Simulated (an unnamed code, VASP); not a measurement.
# Cu4Cl (Cl/Cu(111)): VASP beside the unnamed code, part 2 of 2

One calculation is typed for both programs; each brings its own data sets. How far apart do they land? Of the first pair: The structure shown is the start of the unnamed-code relaxation below; VASP solves that cell, so the two are compared at the walk's first step.

VASP 6.6.1 and the unnamed code.

So far: The structure; the unnamed code: relaxation, PBE; VASP: single point, PBE, start cell, pair 1.

## (4) Differences

Known differences besides the potentials themselves: the data sets hold 83 valence electrons in the unnamed code (on its default PAW (the set named soft_2) files) and 51 in VASP; the cutoff is 420 eV in the unnamed code and 520 eV in VASP. Total energies have different zeros and are not compared.

Forces (eV/Å; atoms numbered as in POSCAR):

```tsv
atom	unnamed code x, y, z	VASP x, y, z
Cu1	0.000, 0.000, 0.010	0.000, 0.000, -0.008
Cu2	0.000, 0.000, -0.050	0.000, 0.000, -0.052
Cu3	0.000, 0.000, 0.013	0.000, 0.000, 0.018
Cu4	0.000, 0.000, -1.054	0.000, 0.000, -1.036
Cl5	0.000, 0.000, 1.081	0.000, 0.000, 1.078
```

The forces differ by 6.8 meV/Å r.m.s., which is 1.8 % of the r.m.s. force of 0.386 eV/Å (both taken over all components). Where the cell holds vacuum, a pressure given here is an average over it and none of the material.

## (5) the unnamed code: relaxation, PBE

This run makes the geometry at which the two programs are then compared.

The structure compared here is the end of the unnamed-code relaxation.

This is the run of step 2 again, met here at its other cell.

## (6) VASP: single point, PBE, relaxed atoms in a fixed cell, pair 2

The same cell, functional, mesh and smearing now go to VASP, with its own data sets.

INCAR

```
SYSTEM = Cu4Cl
PREC = Accurate
ENCUT = 520
EDIFF = 1E-06
NELM = 120
ISMEAR = -1
SIGMA = 0.1
LREAL = .FALSE.
ALGO = Normal
GGA = PE
NBANDS = 31
LASPH = .TRUE.
LORBIT = 11
LWAVE = .FALSE.
LCHARG = .FALSE.
ISIF = 2
LDIPOL = .TRUE.
IDIPOL = 3
DIPOL = 0.5 0.5 0.505
LVHAR = .TRUE.
GGA_COMPAT = .FALSE.
NELMDL = -8
KPAR = 4
```

POSCAR

```
Cu4Cl
1.0
    2.5526554801      0.0000000000      0.0000000000
    1.2763277400      2.2106644929      0.0000000000
    0.0000000000      0.0000000000     26.1598078638
Cu Cl
4 1
Direct
    1.0000000000      1.0000000000      0.3440392241
    0.3333333333      0.3333333333      0.4237123808
    0.6666666666      0.6666666666      0.5034525822
    1.0000000000      1.0000000000      0.5824650998
    0.3333333333      0.3333333333      0.6794546457
```

KPOINTS

```
Automatic mesh
0
Gamma
12 12 1
0 0 0
```

PAW data sets: Cu and Cl (PBE family, release 64).

Launch:

```
$ mpirun -np 4 vasp_std
```

Numbers of over 12 decimals in the logs are rounded to 6 here.

The program printed:

```text
[... set-up lines as in an earlier step ...]
 entering main loop
       N       E                     dE             d eps       ncg     rms          rms(c)
DAV:   1     0.453889087370E+03    0.45389E+03   -0.22485E+04  1178   0.199E+03
DAV:   2     0.369353553565E+02   -0.41695E+03   -0.40285E+03  1192   0.407E+02
DAV:   3    -0.141267506051E+02   -0.51062E+02   -0.48161E+02  1625   0.182E+02
DAV:   4    -0.184704651232E+02   -0.43437E+01   -0.40757E+01  1607   0.441E+01
[...]
DAV:  45    -0.151252058593E+02    0.28368E-05   -0.48023E-06  1169   0.627E-02    0.245E-02
DAV:  46    -0.151252043095E+02    0.15498E-05   -0.14510E-06   857   0.406E-02    0.181E-02
DAV:  47    -0.151252041965E+02    0.11299E-06   -0.63847E-06  1177   0.818E-02
   1 F= -.15125204E+02 E0= -.15093621E+02  d E =-.631656E-01
```

Hardware: 4 MPI ranks of Intel Xeon 6975P-C (Granite Rapids), shared host.

OUTCAR, selected parts (step 6):

```text
  Total        4.3696001      4.3696001      0.0618213     -0.0000000      0.0000000      0.0000000
  in kB       47.4244913     47.4244913      0.6709639     -0.0000000      0.0000000      0.0000000
  external PRESSURE =      31.8399822 kB  Pullay stress =       0.0000000 kB

 POSITION                                       TOTAL-FORCE (eV/Angst)
 -----------------------------------------------------------------------------------
      0.00000      0.00000      9.00000         0.000000      0.000000     -0.030082
      1.27633      0.73689     11.08423        -0.000000     -0.000000      0.011036
      2.55266      1.47378     13.17022        -0.000000     -0.000000      0.001797
      0.00000      0.00000     15.23718         0.000000      0.000000      0.017994
      1.27633      0.73689     17.77440         0.000000      0.000000     -0.000745
 -----------------------------------------------------------------------------------
    total drift:                                0.000000      0.000000      0.002471

  FREE ENERGIE OF THE ION-ELECTRON SYSTEM (eV)
  ---------------------------------------------------
  free  energy   TOTEN  =       -15.1252041965 eV

  energy  without entropy=      -15.0620385718  energy(sigma->0) =      -15.09362138

[... 2 parts as in an earlier step ...]

[... 1 further part left out ...]
[key lines of the parts left out:]
E-fermi :   0.2167
```

## (7) Differences

What differs besides the data sets and the points named for the pairs above, as far as they apply: the data sets hold 83 valence electrons in the unnamed code (on its default PAW (the set named soft_2) files) and 51 in VASP. Total energies have different zeros and are not compared.

Both answers:

```tsv
quantity	unnamed code	VASP	difference
work function, lower of the two faces (eV)	4.86	4.83	+0.03
work function, higher of the two faces (eV)	5.46	5.44	+0.02
```

The largest component of a force difference here is 21 meV/Å. Where the cell holds vacuum, a pressure given here is an average over it and none of the material.

## (8) the unnamed code: relaxation, PBE

The two programs are compared at the cell with which this relaxation starts, whose forces are those of its first step. This pair takes another composition, Cu16Cl, with 17 atoms.

The structure compared here is the start of the unnamed-code relaxation; VASP solves that cell, so the two are compared at the walk's first step.

input.yaml

```yaml
crystal:
  lattice:
    - [5.1053109602, 1.0e-10, 0.0]
    - [2.5526554801, 4.4213289858, 0.0]
    - [0.0, 0.0, 26.1598078638]
  atoms:
    - { symbol: Cu, position: [0.0, 0.0, 0.3440392241] }
    - { symbol: Cu, position: [0.1666666667, 0.1666666667, 0.4237123808] }
    - { symbol: Cu, position: [0.3333333333, 0.3333333333, 0.5033855376] }
    - { symbol: Cu, position: [0.0, 0.0, 0.5830586943] }
    - { symbol: Cu, position: [0.0, 0.5, 0.3440392241] }
    - { symbol: Cu, position: [0.1666666667, 0.6666666667, 0.4237123808] }
    - { symbol: Cu, position: [0.3333333333, 0.8333333333, 0.5033855376] }
    - { symbol: Cu, position: [0.0, 0.5, 0.5830586943] }
    - { symbol: Cu, position: [0.5, 0.0, 0.3440392241] }
    - { symbol: Cu, position: [0.6666666667, 0.1666666667, 0.4237123808] }
    - { symbol: Cu, position: [0.8333333333, 0.3333333333, 0.5033855376] }
    - { symbol: Cu, position: [0.5, 0.0, 0.5830586943] }
    - { symbol: Cu, position: [0.5, 0.5, 0.3440392241] }
    - { symbol: Cu, position: [0.6666666667, 0.6666666667, 0.4237123808] }
    - { symbol: Cu, position: [0.8333333333, 0.8333333333, 0.5033855376] }
    - { symbol: Cu, position: [0.5, 0.5, 0.5830586943] }
    - { symbol: Cl, position: [0.1666666667, 0.1666666667, 0.6559607759] }
kpoints:
  mp_grid: { grid: [6, 6, 1] }
hamiltonian:
  xc: pbe
scf:
  occupations: { method: fermi_dirac, width: 0.1 }
  convergence: { dr2_threshold: 1.0e-08 }
efield:
  axis: 3
  dipole_correction: true
  ramp_position: 0.97
  ramp_width: 0.06
relax:
  f_tol: 0.02
  max_steps: 60
  constraints: [{ sites: [0, 1, 4, 5, 8, 9, 12, 13] }]
output:
  dos: { projected: true, e_range: [-8, 4] }
  write_potential: true
  write_density: true
  volumetric_format: npy
  elf: true
```

Launch:

```
$ dft run input.yaml --threads 4 --pin off --max-ram 6144MiB --backend cpu --events-out ev --progress --plain --runs-dir out
```

The program printed:

```text
[...]
Crystal: 17 atoms, lattice volume = 590.486 Å³
Basis set: ecut = 420 eV, 11613 PW (Γ), exchange–correlation on 72×72×360 points (8 copies of the dense FFT grid, shifted against one another)
Bands: 187, of which v1, the nominal top of the filled ones, is band 156 counted from 1 (155 counted from 0)
Symmetry: 6 space group operations
[...]
k-points: 7 of 36 (time reversal used)
[...]
- { symbol: Cu, position: [2.7755575615628914e-17, 0.500000, 0.3440392241] }
    - { symbol: Cu, position: [0.166667, 0.666667, 0.4237123808] }
    - { symbol: Cu, position: [0.332269, 0.835463, 0.502807] }
    - { symbol: Cu, position: [-0.00187526, 0.503751, 0.584221] }
    - { symbol: Cu, position: [0.500000, -1.7959490104895715e-17, 0.3440392241] }
[...]
- { symbol: Cu, position: [0.5, 0.500000, 0.3440392241] }
    - { symbol: Cu, position: [0.666667, 0.666667, 0.4237123808] }
    - { symbol: Cu, position: [0.833333, 0.833333, 0.506092] }
    - { symbol: Cu, position: [0.5, 0.500000, 0.579044] }
    - { symbol: Cl, position: [0.166667, 0.166667, 0.655791] }
```

Run time: 2.4 min. Hardware: 4 threads of Arm Neoverse V1, shared host; peak memory 2.7 GiB.

## (9) VASP: single point, PBE, start cell, pair 3

The same cell, functional, mesh and smearing now go to VASP, with its own data sets.

INCAR, as its differences from that of step 6:

```diff
@@ -1,2 +1,2 @@
-SYSTEM = Cu4Cl
+SYSTEM = Cu16Cl
 PREC = Accurate
@@ -10,3 +10,3 @@
 GGA = PE
-NBANDS = 31
+NBANDS = 113
 LASPH = .TRUE.
@@ -18,3 +18,3 @@
 IDIPOL = 3
-DIPOL = 0.5 0.5 0.505
+DIPOL = 0.5 0.5 0.474
 LVHAR = .TRUE.
```

POSCAR

```
Cu16Cl
1.0
    5.1053109602      0.0000000001      0.0000000000
    2.5526554801      4.4213289858      0.0000000000
    0.0000000000      0.0000000000     26.1598078638
Cu Cl
16 1
Direct
    0.0000001038      0.9999999971      0.3440392241
    0.1666667362      0.1666666295      0.4237123628
    0.3333333668      0.3333332601      0.5033855397
    0.0000001038      0.9999999971      0.5830586784
    0.0000001038      0.4999998943      0.3440392241
    0.1666666640      0.6666666656      0.4237123628
    0.3333333668      0.8333333683      0.5033855397
    0.0000001038      0.4999998943      0.5830586784
    0.5000000010      0.9999999971      0.3440392241
    0.6666667723      0.1666665573      0.4237123628
    0.8333334750      0.3333332601      0.5033855397
    0.5000000010      0.9999999971      0.5830586784
    0.5000000695      0.4999999628      0.3440392241
    0.6666667723      0.6666666656      0.4237123628
    0.8333334029      0.8333332962      0.5033855397
    0.5000000695      0.4999999628      0.5830586784
    0.1666667362      0.1666666295      0.6559607811
```

KPOINTS

```
Automatic mesh
0
Gamma
6 6 1
0 0 0
```

Launch:

```
$ mpirun -np 4 vasp_std
```

The program printed:

```text
[banner, memory and clock lines left out]
running    4 mpi-ranks, on    1 nodes
[...]
|                                                                             |
|               ----> ADVICE to this user running VASP <----                  |
|                                                                             |
|     You have a (more or less) 'large supercell' and for larger cells it     |
|     might be more efficient to use real-space projection operators.         |
|     Therefore, try LREAL= Auto in the INCAR file.                           |
|     Mind: For very accurate calculation, you might also keep the            |
|     reciprocal projection scheme (i.e. LREAL=.FALSE.).                      |
|                                                                             |

 LDA part: xc-table for (Slater+PW92), standard interpolation
 POSCAR, INCAR and KPOINTS ok, starting setup
[...]
entering main loop
       N       E                     dE             d eps       ncg     rms          rms(c)
DAV:   1     0.174720491837E+04    0.17472E+04   -0.76880E+04  1582   0.195E+03
DAV:   2     0.189063194946E+03   -0.15581E+04   -0.15022E+04  1582   0.435E+02
DAV:   3    -0.481871142928E+02   -0.23725E+03   -0.22184E+03  1705   0.215E+02
DAV:   4    -0.720741265214E+02   -0.23887E+02   -0.22856E+02  2298   0.718E+01
[...]
DAV:  32    -0.595825367298E+02   -0.55835E-05   -0.63237E-07   999   0.102E-02    0.104E-03
DAV:  33    -0.595825377311E+02   -0.10013E-05   -0.25739E-07  1041   0.330E-03    0.787E-04
DAV:  34    -0.595825386601E+02   -0.92904E-06   -0.12273E-07  1026   0.462E-03
   1 F= -.59582539E+02 E0= -.59486948E+02  d E =-.191181E+00
```

From OUTCAR (step 9):

```text
  Total        0.0666659      0.0666659      0.0202209      0.0000000      0.0000000     -0.0000000
  in kB        0.1808859      0.1808859      0.0548657      0.0000000      0.0000000     -0.0000000
  external PRESSURE =       0.1388792 kB  Pullay stress =       0.0000000 kB

 POSITION                                       TOTAL-FORCE (eV/Angst)
 -----------------------------------------------------------------------------------
      2.55266      4.42133      9.00000        -0.006151     -0.003551     -0.030262
      1.27633      0.73689     11.08423        -0.000000      0.000000      0.031693
      2.55266      1.47378     13.16847         0.015357      0.008867     -0.022712
      2.55266      4.42133     15.25270        -0.204797     -0.118240      0.070512
      1.27633      2.21066      9.00000        -0.000000      0.007102     -0.030262
      2.55266      2.94755     11.08423        -0.005401      0.003118     -0.019020
      3.82898      3.68444     13.16847        -0.000000     -0.017733     -0.022712
      1.27633      2.21066     15.25270         0.000000      0.236479      0.070512
      5.10531      4.42133      9.00000         0.006151     -0.003551     -0.030262
      3.82898      0.73689     11.08423        -0.000000     -0.006237     -0.019020
      5.10531      1.47378     13.16847        -0.015357      0.008867     -0.022712
      5.10531      4.42133     15.25270         0.204797     -0.118240      0.070512
      3.82898      2.21066      9.00000        -0.000000      0.000000     -0.017644
      5.10531      2.94755     11.08423         0.005401      0.003118     -0.019020
[...]
-----------------------------------------------------------------------------------
    total drift:                               -0.000019      0.000493      0.003936

  FREE ENERGIE OF THE ION-ELECTRON SYSTEM (eV)
  ---------------------------------------------------
  free  energy   TOTEN  =       -59.5825386601 eV

  energy  without entropy=      -59.3913579904  energy(sigma->0) =      -59.48694833

[... 3 further parts left out ...]
[key lines of the parts left out:]
E-fermi :  -0.6508
```

## (10) Side by side

What differs besides the data sets and the points named for the pairs above, as far as they apply: the data sets hold 311 valence electrons in the unnamed code (on its default PAW (the set named soft_2) files) and 183 in VASP. Total energies have different zeros and are not compared.

Forces on 9 of the 17 atoms, those with the largest forces and the largest differences (eV/Å; atoms numbered as in POSCAR):

```tsv
atom	unnamed code x, y, z	VASP x, y, z
Cu1	-0.006, -0.003, -0.013	-0.006, -0.004, -0.030
Cu2	0.000, 0.000, 0.032	0.000, 0.000, 0.032
Cu4	-0.206, -0.119, 0.058	-0.205, -0.118, 0.071
Cu7	0.000, -0.019, -0.025	0.000, -0.018, -0.023
Cu8	0.000, 0.237, 0.058	0.000, 0.236, 0.071
Cu12	0.206, -0.119, 0.058	0.205, -0.118, 0.071
Cu13	0.000, 0.000, 0.000	0.000, 0.000, -0.018
Cu15	0.000, 0.000, 0.365	0.000, 0.000, 0.362
Cu16	0.000, 0.000, -0.380	0.000, 0.000, -0.358
```

The forces differ by 6.7 meV/Å r.m.s., which is 7.1 % of the r.m.s. force of 0.094 eV/Å (both taken over all components). Where the cell holds vacuum, a pressure given here is an average over it and none of the material.

## (11) Summary of results

```yaml
r_m_s_force_difference_single_point_pbe_start_cell_pair_1: 1.8 % of the r.m.s. force
difference_in_work_function_lower_of_the_two_faces_single_point_pbe_relaxed_atoms_in_a_fixed_cell_pair_2: 0.028 eV
r_m_s_force_difference_single_point_pbe_relaxed_atoms_in_a_fixed_cell_pair_2: 7.3 meV/Å
r_m_s_force_difference_single_point_pbe_start_cell_pair_3: 6.7 meV/Å
```

What this shows: The r.m.s. force difference is 7.3 meV/Å (single point, PBE, relaxed atoms in a fixed cell, pair 2), within the 12 meV/Å picked in this series as the mark of a large difference. The data sets hold unlike numbers of valence electrons (83 in the unnamed code and 51 in VASP and 311 in the unnamed code and 183 in VASP), so part of the differences may come from the potentials. 1 further pair of this series is not shown here. Such differences can come from data sets, numerical settings and the points named under the comparisons, not from the functional's error against experiment.

[Lines on the potential files, build, host, timing and source positions are cut from VASP's logs without a mark.]

[Logs are printed without paths, hosts, clocks, repeated set-up lines and the standing remarks that a program may print on its own settings, such as how far it seeks lower states.]

[Hosts, paths, dates, database ids (printed as entryN), source tags and the programs' standing remarks are cut or masked in the printed files.]

[VASP runs that did not converge can be left out without a line of their own.]
